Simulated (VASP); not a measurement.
Input:

```
CELL_PARAMETERS angstrom
      0.00000     2.49106     2.49106
      2.49106     0.00000     2.49106
      2.49106     2.49106     0.00000
ATOMIC_POSITIONS crystal
  Li 0.00000 0.00000 0.00000
  Cl 0.50000 0.50000 0.50000
```

Level of theory: SCAN meta-GGA, VASP's PBE PAW potentials (set 64) (plane waves; VASP). Run with 520 eV cut-off, 9×9×9 Γ-centred mesh, Gaussian smearing of 0.050 eV, potentials Li_sv Cl.

Task: The job: LiCl (rock salt), 2 atoms, SCAN, static run, 520 eV, 9×9×9 Γ-centred mesh. Roughly how much core time does it take on a busy server core?

Result: About 2 core-minutes (one run on a shared machine, a rough figure). It had 35 irreducible k-points, 9 bands, up to 869 plane waves and 27 electronic steps.

The compound is LiCl in the rock salt structure. This cell is one point of a volume scan, at 0.94 of the reference volume.
